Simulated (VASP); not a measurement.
GeCl2, 3 atoms in the cell. The cell holds a slab with vacuum, 3 atoms: a = 3.789 Å, b = 3.789 Å, c = 32.000 Å, α = 90.00°, β = 90.00°, γ = 120.00°. The cell was built by a generator and needn't be a form met in nature.

| Item | Value |
| --- | --- |
| Program | VASP 6.6.1 |
| Task | single point |
| Functional | PBE |
| Dispersion | D3(BJ) |
| Potentials or basis | VASP PAW PBE potentials, release 64 (Ge_d, Cl) |
| Cutoff | 520 eV |
| k mesh | 9 × 9 × 1 |
| Occupations | gaussian, width 0.02 eV |
| Spin | no spin polarisation |
| Dipole correction | yes |
| Further INCAR settings | ALGO = Normal; EDIFF = 1e-06; NBANDS = 21 |

Potentials or basis: VASP PAW PBE potentials, release 64 (Ge_d, Cl).

The run is started by

```console
$ cat potpaw_PBE.64/Ge_d/POTCAR potpaw_PBE.64/Cl/POTCAR > POTCAR
$ mpirun -np 1 vasp_std > vasp.out
```

Hardware: 1 thread of Intel(R) Xeon(R) Platinum 8488C (Sapphire Rapids), with other jobs on the host.

How long does it take, and how much memory?

Wall time 2.4 min on 1 thread of Intel(R) Xeon(R) Platinum 8488C (Sapphire Rapids) (shared host), peak memory 0.5 GiB. Counts: scf iterations 21, k points 12.
